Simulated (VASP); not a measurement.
Energy against volume of Mg$_{2}$Si (antifluorite). Computed with AM05 GGA, VASP's PBE PAW potentials (set 64) (plane waves; VASP). Numerical set-up: 520 eV cut-off, 6×6×6 Γ-centred mesh, Gaussian smearing of 0.050 eV, potentials Mg Si.

```
V (Å³/atom)  E (eV/atom)
-----------  -----------
20.453          -3.06716
21.085          -3.07091
21.718          -3.06792
22.351          -3.05912
```

Fit these four points and predict the energy of the run at 19.820 Å³/atom.

A cubic in V^(−2/3), the third-order Birch-Murnaghan form, passes through the four points with V0 = 21.11 Å³/atom and B0 = 57 GPa, and gives -3.0556 eV/atom there. The run gave -3.0556 eV/atom, -0.0 meV/atom from the fit; all five points give B0 = 57 GPa.

The compound is Mg2Si in the antifluorite structure. It was relaxed first.
